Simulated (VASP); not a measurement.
Calculation: PBE GGA, VASP's PBE PAW potentials (set 64) (plane waves; VASP).

A VASP calculation is set up with these files.

File KPOINTS:
```
kpoints
0
gamma
 6 6 1
0 0 0
```

### POSCAR
```
Ru16C
1
    5.4320204539     0.0000000000     0.0000000000
    2.7160102269     4.7042680191     0.0000000000
    0.0000000000     0.0000000000    20.4066461649
Ru C
16 1
Direct
  0.8335700548   0.3328588903   0.3457649607
  0.3333330000   0.3333330000   0.3472786159
  0.8335700548   0.8335700548   0.3457649607
  0.3328588903   0.8335700548   0.3457649607
  0.0000000000   0.0000000000   0.4477914224
  0.5000588133   0.9998823733   0.4474053296
  0.9998823733   0.5000588133   0.4474053296
  0.5000588133   0.5000588133   0.4474053296
  0.8346085387   0.3307819226   0.5519771409
  0.3333330000   0.3333330000   0.5519499867
  0.8346085387   0.8346085387   0.5519771409
  0.3307819226   0.8346085387   0.5519771409
  0.0000000000   0.0000000000   0.6702035740
  0.4993195320   0.0013609359   0.6532724860
  0.0013609359   0.4993195320   0.6532724860
  0.4993195320   0.4993195320   0.6532724860
  0.0000000000   0.0000000000   0.7534326494
```

### INCAR
```
# general
SYSTEM   =  Ru16C
PREC     =  Normal
ENCUT    =  400   # plane-wave cut-off (eV)
LREAL    =  .FALSE.   # projection in real space or not
LASPH    =  .TRUE.   # aspherical one-centre terms

# electronic loop
EDIFF    =  1E-6   # SCF stop (eV)
NELM     =  100   # most electronic steps
NELMIN   =  4
ALGO     =  Normal
LMAXMIX  =  4   # l cut-off of mixed one-centre charges

# smearing
ISMEAR   =  1   # Methfessel-Paxton
SIGMA    =  0.1   # width (eV)

# functional
GGA      =  PE

# output
LWAVE    =  .FALSE.
LCHARG   =  .FALSE.
LORBIT   =  11   # lm-projected
LVHAR    =  .TRUE.

# other
LDIPOL   =  .TRUE.
IDIPOL   =  3
DIPOL    =  0.5 0.5 0.5
```

POTCAR, in this order: Ru C (PBE.64 set). Program: vasp_std. Read from the step before: WAVECAR.

The run wrote:

**OSZICAR**
```
       N       E                     dE             d eps       ncg     rms          rms(c)
DAV:   1    -0.146413282202E+03   -0.14641E+03   -0.75513E-02  1932   0.102E+00    0.984E-01
DAV:   2    -0.149824378762E+03   -0.34111E+01   -0.14844E+01  1917   0.159E+01    0.140E+01
DAV:   3    -0.146325262439E+03    0.34991E+01   -0.13662E+01  2132   0.141E+01    0.799E-01
DAV:   4    -0.146399562536E+03   -0.74300E-01   -0.87113E-01  1516   0.182E+00    0.601E-01
DAV:   5    -0.146397053842E+03    0.25087E-02   -0.56329E-02  1636   0.927E-01    0.292E-01
DAV:   6    -0.146396275121E+03    0.77872E-03   -0.81043E-03  1636   0.419E-01    0.160E-01
DAV:   7    -0.146395969885E+03    0.30524E-03   -0.14353E-03  1773   0.131E-01    0.115E-01
DAV:   8    -0.146395844062E+03    0.12582E-03   -0.39351E-04  1676   0.843E-02    0.828E-02
DAV:   9    -0.146395780790E+03    0.63272E-04   -0.17555E-04  1630   0.569E-02    0.561E-02
DAV:  10    -0.146395734140E+03    0.46651E-04   -0.21281E-04  1684   0.565E-02    0.297E-02
DAV:  11    -0.146395725995E+03    0.81450E-05   -0.14166E-04  1724   0.494E-02    0.215E-02
DAV:  12    -0.146395728294E+03   -0.22992E-05   -0.37975E-05  1636   0.226E-02    0.168E-02
DAV:  13    -0.146395724318E+03    0.39759E-05   -0.18649E-05  1676   0.191E-02    0.115E-02
DAV:  14    -0.146395721999E+03    0.23187E-05   -0.16081E-05  1644   0.120E-02    0.255E-03
DAV:  15    -0.146395722154E+03   -0.15512E-06   -0.95098E-07   748   0.470E-03
   1 F= -.14639572E+03 E0= -.14639493E+03  d E =-.237497E-02
```

### OUTCAR
```
------------------------ aborting loop because EDIFF is reached ----------------------------------------
  FORCE on cell =-STRESS in cart. coord.  units (eV):
  Direction    XX          YY          ZZ          XY          YZ          ZX
  --------------------------------------------------------------------------------------
  Total      -11.0124705    -11.0124719      0.0212821      0.0000000      0.0000000      0.0000000
  in kB      -33.8353171    -33.8353216      0.0653883      0.0000000      0.0000000      0.0000000
  external PRESSURE =     -22.5350835 kB  Pullay stress =       0.0000000 kB
  volume of cell :      521.46
      direct lattice vectors                 reciprocal lattice vectors
     5.432020454  0.000000000  0.000000000     0.184093563 -0.106286461  0.000000000
     2.716010227  4.704268019  0.000000000     0.000000000  0.212572922  0.000000000
     0.000000000  0.000000000 20.406646165     0.000000000  0.000000000  0.049003643
 POSITION                                       TOTAL-FORCE (eV/Angst)
 -----------------------------------------------------------------------------------
      5.43202      1.56586      7.05590         0.000000     -0.003496     -0.006851
      2.71601      1.56809      7.08679        -0.000000      0.000000      0.004157
      6.79195      3.92134      7.05590         0.003028      0.001748     -0.006851
      4.07208      3.92134      7.05590        -0.003028      0.001748     -0.006851
      0.00000      0.00000      9.13792        -0.000000      0.000000      0.023722
      5.43202      4.70371      9.13004        -0.000000      0.002758     -0.005728
      6.78955      2.35241      9.13004         0.002388     -0.001379     -0.005728
      4.07449      2.35241      9.13004        -0.002388     -0.001379     -0.005728
      5.43202      1.55609     11.26400         0.000000     -0.005270     -0.010767
      2.71601      1.56809     11.26345         0.000000      0.000000     -0.009035
      6.80042      3.92622     11.26400         0.004564      0.002635     -0.010767
      4.06362      3.92622     11.26400        -0.004564      0.002635     -0.010767
      0.00000      0.00000     13.67661         0.000000      0.000000      0.029106
      2.71601      0.00640     13.33110        -0.000000      0.005692      0.007492
      1.36355      2.34893     13.33110         0.004929     -0.002846      0.007492
      4.06847      2.34893     13.33110        -0.004929     -0.002846      0.007492
      0.00000      0.00000     15.37503         0.000000      0.000000     -0.000387
 -----------------------------------------------------------------------------------
    total drift:                                0.001177      0.000680     -0.001365
  FREE ENERGIE OF THE ION-ELECTRON SYSTEM (eV)
  ---------------------------------------------------
  free  energy   TOTEN  =      -146.3957221543 eV

  energy  without entropy=     -146.3933471793  energy(sigma->0) =     -146.39493050

 total charge

# of ion       s       p       d       tot
------------------------------------------
    1        0.608   0.599   6.540   7.746
    2        0.618   0.612   6.551   7.782
    3        0.608   0.599   6.540   7.746
    4        0.608   0.599   6.540   7.746
    5        0.640   0.834   6.599   8.073
    6        0.641   0.834   6.591   8.066
    7        0.641   0.834   6.591   8.066
    8        0.641   0.834   6.591   8.066
    9        0.628   0.791   6.589   8.007
   10        0.644   0.840   6.583   8.067
   11        0.628   0.791   6.589   8.007
   12        0.628   0.791   6.589   8.007
   13        0.684   0.826   6.881   8.391
   14        0.602   0.591   6.552   7.744
   15        0.602   0.591   6.552   7.744
   16        0.602   0.591   6.552   7.744
   17        1.021   1.217   0.000   2.238
--------------------------------------------------
tot         11.041  12.773 105.429 129.243
```
(Selected blocks of OUTCAR.)

OUTCAR:
```
 val. band max:        2.3110377610   @ k =   0.1667   0.0000   0.0000

 cond. band min:       2.3271135777   @ k =   0.1667   0.0000   0.0000


 Fermi energy:         2.3152276867

 k-point     1 :       0.0000    0.0000    0.0000
  band No.  band energies     occupation
      1      -6.9281      2.00000
      2      -5.1420      2.00000
      3      -3.9666      2.00000
      4      -3.7821      2.00000
      5      -3.7821      2.00000
      6      -3.7337      2.00000
      7      -3.6589      2.00000
      8      -3.6589      2.00000
      9      -3.6445      2.00000
     10      -3.5768      2.00000
     11      -3.5042      2.00000
     12      -3.4784      2.00000
     13      -3.4784      2.00000
     14      -3.2163      2.00000
     15      -2.7057      2.00000
     16      -2.6355      2.00000
     17      -2.6355      2.00000
     18      -2.2893      2.00000
     19      -2.2893      2.00000
     20      -2.2678      2.00000
     21      -2.1983      2.00000
     22      -2.1983      2.00000
     23      -2.0665      2.00000
     24      -1.5331      2.00000
     25      -1.5331      2.00000
     26      -1.4551      2.00000
     27      -0.6611      2.00000
     28      -0.6611      2.00000
     29      -0.5788      2.00000
     30      -0.5788      2.00000
     31      -0.5177      2.00000
     32      -0.4794      2.00000
     33      -0.4350      2.00000
     34      -0.4350      2.00000
     35      -0.3689      2.00000
     36      -0.3689      2.00000
     37      -0.1707      2.00000
     38      -0.1038      2.00000
     39       0.2277      2.00000
     40       0.2277      2.00000
     41       0.3198      2.00000
     42       0.3198      2.00000
     43       0.4050      2.00000
     44       0.5105      2.00000
     45       0.5105      2.00000
     46       0.7175      2.00000
     47       0.8307      2.00000
     48       0.9265      2.00000
     49       0.9265      2.00000
     50       1.0702      2.00000
     51       1.2412      2.00000
...
```

The stress is averaged over the whole cell, vacuum included, so it isn't the pressure of bulk Ru.

The cell is a thin slab with vacuum, built from Ru (hcp): (001) face, C adsorbed on top of a Ru atom. Symmetry holds C over this site, so its small forces don't show that the site is stable against sliding to a hollow.
